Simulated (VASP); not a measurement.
# GaAgMo3AuSe2 (an interface model) in VASP: single point with revPBE

Aim: the single point of GaAgMo3AuSe2 (an interface model) with revPBE.

Everything below comes from runs of VASP 6.6.1. Logs are shortened: lines on timing, memory, paths and dates and some standing lists are left out, and cuts for length are marked.

**1. The crystal as given**

The cell holds a interface, 16 atoms: a = 5.545 Å, b = 6.771 Å, c = 9.330 Å, α = 90.41°, β = 90.00°, γ = 90.18°.

The cell was built by a generator and needn't be a form met in nature.

**2. Single point, revPBE**

Contents of INCAR:

```
PREC = Accurate ; ENCUT = 520
EDIFF = 1E-6 ; ISMEAR = -1
SIGMA = 0.1 ; LREAL = Auto
LASPH = True ; NELM = 100
ALGO = Fast ; ISIF = 2
LWAVE = False ; LCHARG = False
GGA = RE ; NBANDS = 103
```

Contents of KPOINTS:

```
Automatic mesh
0
Gamma
  3 3 2
  0 0 0.5
```

Contents of POSCAR:

```
GaAgMo3AuSe2
1.0
    5.5453600000     -0.0090410000     -0.0002370000
   -0.0107780000      6.7705820000     -0.0238650000
   -0.0003940000     -0.0332560000      9.3295780000
Mo Au Ag Ga Se
6 2 2 2 4
Direct
    0.5236360000      0.9150070000      0.0430520000
    0.0261350000      0.9611270000      0.2563280000
    0.5210370000      0.2120120000      0.2573330000
    0.0183510000      0.1747180000      0.0637860000
    0.2553580000      0.6369890000      0.1334230000
    0.8280990000      0.5203940000      0.1474840000
    0.0311280000      0.3174890000      0.3555990000
    0.5325920000      0.8173440000      0.3744920000
    0.9206400000      0.8621470000      0.9238980000
    0.3920740000      0.8305080000      0.6213330000
    0.3429280000      0.3383420000      0.9005950000
    0.8530620000      0.3402080000      0.6555590000
    0.1606180000      0.1003520000      0.7882230000
    0.1286790000      0.5784880000      0.5007450000
    0.5710180000      0.5187390000      0.7492060000
    0.6566580000      0.0705100000      0.5318680000
```

Potentials or basis: VASP PAW PBE potentials, release 64 (Mo_sv, Au, Ag, Ga_d, Se).

Launch:

```bash
cat potpaw_PBE.64/Mo_sv/POTCAR potpaw_PBE.64/Au/POTCAR potpaw_PBE.64/Ag/POTCAR potpaw_PBE.64/Ga_d/POTCAR potpaw_PBE.64/Se/POTCAR > POTCAR
mpirun -np 1 vasp_std > vasp.out
```

OUTCAR:

```text
PREC = Accurate
   ENCUT = 520
   EDIFF = 1E-6
   ISMEAR = -1
   LREAL = Auto
   LASPH = True
   NELM = 100
   ISIF = 2
   GGA = RE

 ion  position               nearest neighbor table
   1  0.524  0.915  0.043-   9 2.49   5 2.54   3 2.83   8 3.17   4 3.26   6 3.32   4 3.32   2 3.42
                             2 3.44   9 3.54
   2  0.026  0.961  0.256-   4 2.31   7 2.58   5 2.78   8 3.11   8 3.18   9 3.22   3 3.22   3 3.28
                             6 3.33   1 3.42   1 3.44
   3  0.521  0.212  0.257-   1 2.83  16 2.84   6 2.88   8 2.90   7 2.96   7 3.05   2 3.22   2 3.28
                             4 3.31   4 3.33   5 3.44
   4  0.018  0.175  0.064-   2 2.31   9 2.54  11 2.61   6 2.68  13 2.73   7 2.88   1 3.26   3 3.31
                             1 3.32   3 3.33   5 3.45
   5  0.255  0.637  0.133-   6 2.50   1 2.54   2 2.78   8 2.98  11 3.00   9 3.11   7 3.25   6 3.28
                             3 3.44   4 3.45
   6  0.828  0.520  0.147-   5 2.50   7 2.64   4 2.68   3 2.88   9 3.17   5 3.28   1 3.32   2 3.33
                             8 3.34
   7  0.031  0.317  0.356-  14 2.28   2 2.58   6 2.64   4 2.88   3 2.96  12 2.97   3 3.05  16 3.14
                             5 3.25
   8  0.533  0.817  0.374-  16 2.35  10 2.43   3 2.90   5 2.98  14 3.00   2 3.11   1 3.17   2 3.18
                             6 3.34
   9  0.921  0.862  0.924-  13 2.45   1 2.49   4 2.54   5 3.11   6 3.17   2 3.22   1 3.54
  10  0.392  0.831  0.621-  16 2.34   8 2.43  14 2.50  15 2.63  13 2.72
  11  0.343  0.338  0.901-  13 2.16  15 2.26   4 2.61   5 3.00
  12  0.853  0.340  0.656-  15 2.16  16 2.41  14 2.65  13 2.67   7 2.97
  13  0.161  0.100  0.788-  11 2.16   9 2.45  12 2.67  10 2.72   4 2.73
  14  0.129  0.578  0.501-   7 2.28  10 2.50  12 2.65   8 3.00
  15  0.571  0.519  0.749-  12 2.16  11 2.26  10 2.63
  16  0.657  0.071  0.532-  10 2.34   8 2.35  12 2.41   3 2.84   7 3.14

  LATTYP: Found a triclinic cell.
 ALAT       =     8.7378839267
 B/A-ratio  =     0.6346350468
 C/A-ratio  =     1.0677227299
 COS(alpha) =     0.0000791575
 COS(beta)  =     0.0055433855
 COS(gamma) =     0.6321383876

  Lattice vectors:

 A1 = (   5.5345820000,   6.7615410000,  -0.0241020000)
 A2 = (   5.5453600000,  -0.0090410000,  -0.0002370000)
 A3 = (   0.0003940000,   0.0332560000,  -9.3295780000)

Analysis of symmetry for initial positions (statically):
=====================================================================
 Subroutine PRICEL returns:
 Original cell was already a primitive cell.

 Routine SETGRP: Setting up the symmetry group for a
 triclinic supercell.

 Subroutine GETGRP returns: Found  1 space group operations
 (whereof  1 operations were pure point group operations)
 out of a pool of  2 trial point group operations.

The static configuration has the point symmetry C_1 .

Analysis of symmetry for dynamics (positions and initial velocities):
=====================================================================
 Subroutine PRICEL returns:
 Original cell was already a primitive cell.

 Routine SETGRP: Setting up the symmetry group for a
 triclinic supercell.

 Subroutine GETGRP returns: Found  1 space group operations
 (whereof  1 operations were pure point group operations)
 out of a pool of  2 trial point group operations.

The dynamic configuration has the point symmetry C_1 .

 Subroutine INISYM returns: Found  1 space group operations
 (whereof  1 operations are pure point group operations),
 and found     1 'primitive' translations

----------------------------------------------------------------------------------------

                                     Primitive cell

  volume of cell :     350.2766

  direct lattice vectors                    reciprocal lattice vectors
     5.545360000 -0.009041000 -0.000237000     0.180331412  0.000287098  0.000008639
    -0.010778000  6.770582000 -0.023865000     0.000240829  0.147700029  0.000526498
    -0.000394000 -0.033256000  9.329578000     0.000005197  0.000377823  0.107187331

  length of vectors
     5.545367375  6.770632638  9.329637280     0.180331641  0.147701164  0.107187997

  position of ions in fractional coordinates (direct lattice)
     0.523636000  0.915007000  0.043052000
     0.026135000  0.961127000  0.256328000
     0.521037000  0.212012000  0.257333000
     0.018351000  0.174718000  0.063786000
     0.255358000  0.636989000  0.133423000
     0.828099000  0.520394000  0.147484000
[... 8 lines left out ...]
     0.571018000  0.518739000  0.749206000
     0.656658000  0.070510000  0.531868000

  ion indices of the primitive-cell ions
   primitive index   ion index
                 1           1
                 2           2
                 3           3
                 4           4
                 5           5
                 6           6
[... 8 lines left out ...]
                15          15
                16          16

----------------------------------------------------------------------------------------

 KPOINTS: Automatic mesh

Automatic generation of k-mesh.
 Grid dimensions read from file:
 generate k-points for:    3    3    2

 Generating k-lattice:

  Cartesian coordinates                     Fractional coordinates (reciprocal lattice)
     0.060110471  0.000095699  0.000002880     0.333333333  0.000000000  0.000000000
     0.000080276  0.049233343  0.000175499    -0.000000000  0.333333333 -0.000000000
     0.000002599  0.000188912  0.053593666     0.000000000 -0.000000000  0.500000000

  Length of vectors
     0.060110547  0.049233721  0.053593999

  Shift w.r.t. Gamma in fractional coordinates (k-lattice)
     0.000000000  0.000000000  0.500000000

 Subroutine IBZKPT returns following result:
 ===========================================

 Found      9 irreducible k-points:

 Following reciprocal coordinates:
            Coordinates               Weight
  0.000000 -0.000000  0.250000      2.000000
  0.333333 -0.000000  0.250000      2.000000
 -0.333333 -0.000000  0.250000      2.000000
  0.000000  0.333333  0.250000      2.000000
  0.333333  0.333333  0.250000      2.000000
 -0.333333  0.333333  0.250000      2.000000
 -0.000000 -0.333333  0.250000      2.000000
  0.333333 -0.333333  0.250000      2.000000
 -0.333333 -0.333333  0.250000      2.000000
   k-points           NKPTS =      9   k-points in BZ     NKDIM =      9   number of bands    NBANDS=    103
   number of dos      NEDOS =    301   number of ions     NIONS =     16
   total plane-waves  NPLWV = 147000
   dimension x,y,z NGX =    42 NGY =   50 NGZ =   70
   dimension x,y,z NGXF=    84 NGYF=  100 NGZF=  140
   ions per type =               6   2   2   2   4
   NGX,Y,Z   is equivalent  to a cutoff of  12.59, 12.28, 12.47 a.u.
   NGXF,Y,Z  is equivalent  to a cutoff of  25.18, 24.55, 24.95 a.u.
 SYSTEM =  unknown system
   PREC   = accura    normal or accurate (medium, high low for compatibility)
   ISTART =      0    job   : 0-new  1-cont  2-samecut
   ICHARG =      2    charge: 1-file 2-atom 10-const
   ISPIN  =      1    spin polarized calculation?
   LNONCOLLINEAR =      F non collinear calculations
   LSORBIT =      F    spin-orbit coupling
   LASPH  =      T    aspherical Exc in radial PAW
   ENCUT  =  520.0 eV  38.22 Ry    6.18 a.u.  10.31 12.59 17.35*2*pi/ulx,y,z
   NELM   =    100;   NELMIN=  2; NELMDL= -5     # of ELM steps
   EDIFF  = 0.1E-05   stopping-criterion for ELM
   LREAL  =      T    real-space projection
   EDIFFG = 0.1E-04   stopping-criterion for IOM
   NSW    =      0    number of steps for IOM
   IBRION =     -1    ionic relax: 0-MD 1-quasi-New 2-CG
   NFREE  =      0    steps in history (QN), initial steepest desc. (CG)
   ISIF   =      2    stress and relaxation
   ISYM   =      2    0-nonsym 1-usesym 2-fastsym
   POTIM  = 0.5000    time-step for ionic-motion
   TEBEG  =    0.0;   TEEND  =   0.0 temperature during run
   PSTRESS=    0.0 pullay stress
   NELECT =     178.0000    total number of electrons
   NUPDOWN=      -1.0000    fix difference up-down
   EMIN   =  10.00;   EMAX   =-10.00  energy-range for DOS
   EFERMI =   0.00;   METHOD = LEGACY
   ISMEAR =    -1;   SIGMA  =   0.10  broadening in eV -4-tet -1-fermi 0-gaus
   EFERMI_NEDOS =   21; number of points for ismear=-14 and -15
   IALGO  =     68    algorithm
   IMIX   =      4    mixing-type and parameters
     AMIX     =   0.40;   BMIX     =  1.00
     AMIX_MAG =   1.60;   BMIX_MAG =  1.00
  volume/ion in A,a.u.               =      21.89       147.74
  Fermi-wavevector in a.u.,A,eV,Ry     =   1.306405  2.468747 23.220976  1.706694
  Thomas-Fermi vector in A             =   2.437209
   LORBIT       =      0    0 simple, 1 ext, 2 COOP (PROOUT), +10 PAW based schemes
   GGA     = RE    functional components
   LHFCALC =     F    Hartree Fock is set to
   AEXX    =    0.0000 exact exchange contribution
   IVDW    =     0    specifies the selected vdW correction
   LEPSILON=     F    determine dielectric tensor
   LRPA    =     F    only Hartree local field effects (RPA)
 non-spin polarized calculation
 RMM-DIIS sequential band-by-band and
  energy-cutoff  :      520.00
  volume of cell :      350.28
 maximum number of plane-waves:      9445
 NGX is ok and might be reduce to    42
   NGX = 21   NGY = 25   NGZ = 35

 number of electron     178.0000014 magnetization

 Free energy of the ion-electron system (eV)
  ---------------------------------------------------
  ext. energy  EPLUGINS =         0.00000000
  ---------------------------------------------------
  free energy    TOTEN  =       -78.27590350 eV

  energy without entropy =      -77.83106777  energy(sigma->0) =      -78.05348563

 E-fermi :   6.5001     XC(G=0): -10.5038

 val. band max:        6.4694841383   @ k =   0.3333  -0.3333   0.2500
 cond. band min:       6.5148010205   @ k =  -0.3333   0.3333   0.2500
 fundamental gap:      0.0453168822
 Fermi energy:         6.5001126013

 k-point     1 :       0.0000   -0.0000    0.2500
  band No.  band energies     occupation
      1     -54.7002      2.00000
      2     -54.6304      2.00000
      3     -54.4914      2.00000
      4     -54.4494      2.00000
      5     -54.2952      2.00000
      6     -54.2258      2.00000
[... 925 lines left out ...]
    100       8.0773      0.00000
    101       8.3799      0.00000
 [bands above 101 left out]

------------------------ aborting loop because EDIFF is reached ----------------------------------------

  FORCE on cell =-STRESS in cart. coord.  units (eV):
  Direction    XX          YY          ZZ          XY          YZ          ZX
  --------------------------------------------------------------------------------------
  -------------------------------------------------------------------------------------
  Total        0.5821021     14.5170300     14.7303595      8.9411616      8.6404893     -5.0735833
  in kB        2.6625550     66.4013935     67.3771701     40.8971803     39.5218946    -23.2067442
  external PRESSURE =      45.4803728 kB  Pullay stress =       0.0000000 kB

 VOLUME and BASIS-vectors are now :
 -----------------------------------------------------------------------------
  energy-cutoff  :      520.00
  volume of cell :      350.28
      direct lattice vectors                 reciprocal lattice vectors
     5.545360000 -0.009041000 -0.000237000     0.180331412  0.000287098  0.000008639
    -0.010778000  6.770582000 -0.023865000     0.000240829  0.147700029  0.000526498
    -0.000394000 -0.033256000  9.329578000     0.000005197  0.000377823  0.107187331

 POSITION                                       TOTAL-FORCE (eV/Angst)
 -----------------------------------------------------------------------------------
      2.89387      6.18896      0.37970        -2.487089      0.706583      3.631315
      0.13447      6.49863      2.36849        -0.047072     -2.586528     -0.622733
      2.88695      1.42218      2.39563         0.482284     -0.561151     -1.948151
      0.09985      1.18066      0.59092        -0.239122      2.372073      1.697108
      1.40913      4.30604      1.22952         0.599145     -0.508909     -0.342602
      4.58644      3.51098      1.36335        -1.342861      1.110462     -0.621991
[... 8 lines left out ...]
      3.16061      3.48209      6.97726        -0.788826      2.717620      1.139755
      3.64044      0.45377      4.96027         1.658706      2.719529     -0.924343
 -----------------------------------------------------------------------------------
    total drift:                                0.002357     -0.006835      0.007348

  FREE ENERGIE OF THE ION-ELECTRON SYSTEM (eV)
  ---------------------------------------------------
  free  energy   TOTEN  =       -78.2759034955 eV

  energy  without entropy=      -77.8310677660  energy(sigma->0) =      -78.05348563
```

Wall time 15 min (1 thread of Intel Xeon Platinum 8488C (Sapphire Rapids), shared host); peak memory 0.52 GiB.

What came out:

```yaml
Free_energy: -78.2759 eV
Pressure: 4.5 GPa
Largest_force: 6.025 eV/Å
Band_gap_on_the_k_mesh: 0.05 eV, indirect (least direct gap 0.10 eV)
```

Forces in eV/Å, atoms in the order of the input:
```
Mo  -2.487  0.707  3.631
Mo  -0.047 -2.587 -0.623
Mo   0.482 -0.561 -1.948
Mo  -0.239  2.372  1.697
Mo   0.599 -0.509 -0.343
Mo  -1.343  1.110 -0.622
Au   0.117 -1.024 -1.300
Au   0.218 -2.134 -5.630
Ag   0.698 -3.238 -0.695
Ag  -1.845 -0.616  3.740
Ga   1.492  2.369  3.987
Ga   2.958 -1.002 -1.268
Se  -1.082 -1.758 -2.257
Se  -0.391  1.432  1.415
Se  -0.789  2.718  1.140
Se   1.659  2.720 -0.924
```

Caveat: the PAW data sets were made with another functional, which shifts forces and pressure a little; spin-orbit coupling is left out, which moves the levels of the heavy elements. revPBE gaps usually lie below the measured ones, often by a third to a half.
